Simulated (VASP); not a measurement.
Data:

```
FeNi3
1.0
    3.59589     0.00000     0.00000
    0.00000     3.64954     0.00000
    0.00000     0.00000     3.58843
Fe Ni
1 3
Direct
  0.00000   0.00000   0.00000
  0.00000   0.50000   0.50000
  0.50000   0.00000   0.50000
  0.52491   0.50000   0.00000
```
Starting moments (μB, in the order of the record's atoms Fe Ni Ni Ni): 3.0 0.7 0.7 0.7.

Calculation: PBE GGA, VASP's PBE PAW potentials (set 64) (plane waves; VASP). Settings: 400 eV cut-off, 8×8×8 Γ-centred mesh, first-order Methfessel-Paxton smearing of 0.10 eV, potentials Fe Ni.

Which forces act on the atoms, in eV/Å?

```json
[
 {"atom": "Fe1", "Fx": "0.214", "Fy": "0.000", "Fz": "0.000"},
 {"atom": "Ni2", "Fx": "0.320", "Fy": "0.000", "Fz": "0.000"},
 {"atom": "Ni3", "Fx": "0.046", "Fy": "0.000", "Fz": "0.000"},
 {"atom": "Ni4", "Fx": "-0.580", "Fy": "0.000", "Fz": "0.000"}
]
```

Give the stress tensor in GPa (positive for a compressed cell).

```
 -8.87    0.00    0.00
  0.00  -10.60    0.00
  0.00    0.00   -8.67
```
The pressure is its mean diagonal, -9.38 GPa.

The compound is Ni3Fe in the L1_2 structure. The cell was not relaxed at this level, atoms are displaced from their ideal sites.
